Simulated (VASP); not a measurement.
VASP runs on MnAs (space group P6_3/mmc) share one base input (PBE GGA, plane waves, VASP's PBE PAW potentials (set 64)) and change the settings named in each case.

File KPOINTS:
```
kpoints
0
gamma
  7 7 2
0 0 0
```

INCAR:
```
SYSTEM=MnAs
PREC=Accurate; ENCUT=300; LREAL=.False.
LASPH=.True.
EDIFF=1E-6; NELM=100; ALGO=Normal
LMAXMIX=4
ISMEAR=0; SIGMA=0.272
GGA=PE
MAGMOM=4*4.0 4*0.0
ISPIN=2
ISIF=2
LWAVE=.False.; LCHARG=.False.; LORBIT=11
```

### POSCAR
```
MnAs
1.0
  3.5399740000   0.0000000000   0.0000000000
 -1.7699870000   3.0657070000   0.0000000000
  0.0000000000   0.0000000000  11.9425490000
Mn As
4 4
Direct
  0.3333330000   0.6666670000   0.1250000000
  0.6666670000   0.3333330000   0.6250000000
  0.6666670000   0.3333330000   0.8750000000
  0.3333330000   0.6666670000   0.3750000000
  0.0000000000   0.0000000000   0.0000000000
  0.0000000000   0.0000000000   0.5000000000
  0.3333330000   0.6666670000   0.7500000000
  0.6666670000   0.3333330000   0.2500000000
```

POTCAR, in this order: Mn_pv As (PBE.64 set). Program: vasp_std.

```json
[
 {"change": "base run", "E(σ→0) (eV/atom)": "-6.9602", "pressure (GPa)": "1.58", "largest force (eV/Å)": "0.026", "moment (μB)": "12.72", "−TS (eV)": "-0.2274"},
 {"change": "ENCUT = 120", "E(σ→0) (eV/atom)": "18.0920", "pressure (GPa)": "-1290.97", "largest force (eV/Å)": "3.999", "moment (μB)": "5.92", "−TS (eV)": "-0.3860"},
 {"change": "ENCUT = 150", "E(σ→0) (eV/atom)": "-1.1256", "pressure (GPa)": "-467.83", "largest force (eV/Å)": "0.038", "moment (μB)": "11.27", "−TS (eV)": "-0.2578"},
 {"change": "ENCUT = 180", "E(σ→0) (eV/atom)": "-5.6488", "pressure (GPa)": "-166.30", "largest force (eV/Å)": "0.095", "moment (μB)": "12.10", "−TS (eV)": "-0.2786"},
 {"change": "ENCUT = 210", "E(σ→0) (eV/atom)": "-6.6745", "pressure (GPa)": "-54.88", "largest force (eV/Å)": "0.022", "moment (μB)": "12.60", "−TS (eV)": "-0.2374"},
 {"change": "ENCUT = 240", "E(σ→0) (eV/atom)": "-6.8982", "pressure (GPa)": "___", "largest force (eV/Å)": "0.025", "moment (μB)": "___", "−TS (eV)": "___"},
 {"change": "ENCUT = 270", "E(σ→0) (eV/atom)": "-6.9489", "pressure (GPa)": "-1.86", "largest force (eV/Å)": "0.025", "moment (μB)": "12.71", "−TS (eV)": "-0.2280"},
 {"change": "ENCUT = 345", "E(σ→0) (eV/atom)": "-6.9596", "pressure (GPa)": "1.67", "largest force (eV/Å)": "0.026", "moment (μB)": "12.72", "−TS (eV)": "-0.2274"},
 {"change": "ENCUT = 390", "E(σ→0) (eV/atom)": "-6.9574", "pressure (GPa)": "1.30", "largest force (eV/Å)": "0.025", "moment (μB)": "12.72", "−TS (eV)": "-0.2277"},
 {"change": "ENCUT = 450", "E(σ→0) (eV/atom)": "-6.9577", "pressure (GPa)": "1.58", "largest force (eV/Å)": "0.025", "moment (μB)": "12.72", "−TS (eV)": "-0.2278"},
 {"change": "ENCUT = 525", "E(σ→0) (eV/atom)": "-6.9583", "pressure (GPa)": "1.90", "largest force (eV/Å)": "0.025", "moment (μB)": "12.72", "−TS (eV)": "-0.2278"},
 {"change": "ENCUT = 600", "E(σ→0) (eV/atom)": "-6.9583", "pressure (GPa)": "1.88", "largest force (eV/Å)": "0.025", "moment (μB)": "12.72", "−TS (eV)": "-0.2278"}
]
```

Problem. Complete the blanks.

Solution. 
- ENCUT = 240, pressure (GPa): -15.00
- ENCUT = 240, moment (μB): 12.67
- ENCUT = 240, −TS (eV): -0.2296

Energies of different potentials or functionals have different zeros.  The moments were started parallel, and other spin orders were not tried in this run. The base run's pressure lies -0.30 GPa from that at 600 eV (Pulay error).

Left out are runs that ran out of time, are held back, or changed the cell or the kind of run, fixed moments of cells without a moment, rows past the twelfth, gaps on odd meshes, pressures of charged cells and columns that move by less than the noise.

The structure was generated: MnAs was put into an ordered model structure, which need not be its known phase. The cell was not relaxed at this level.
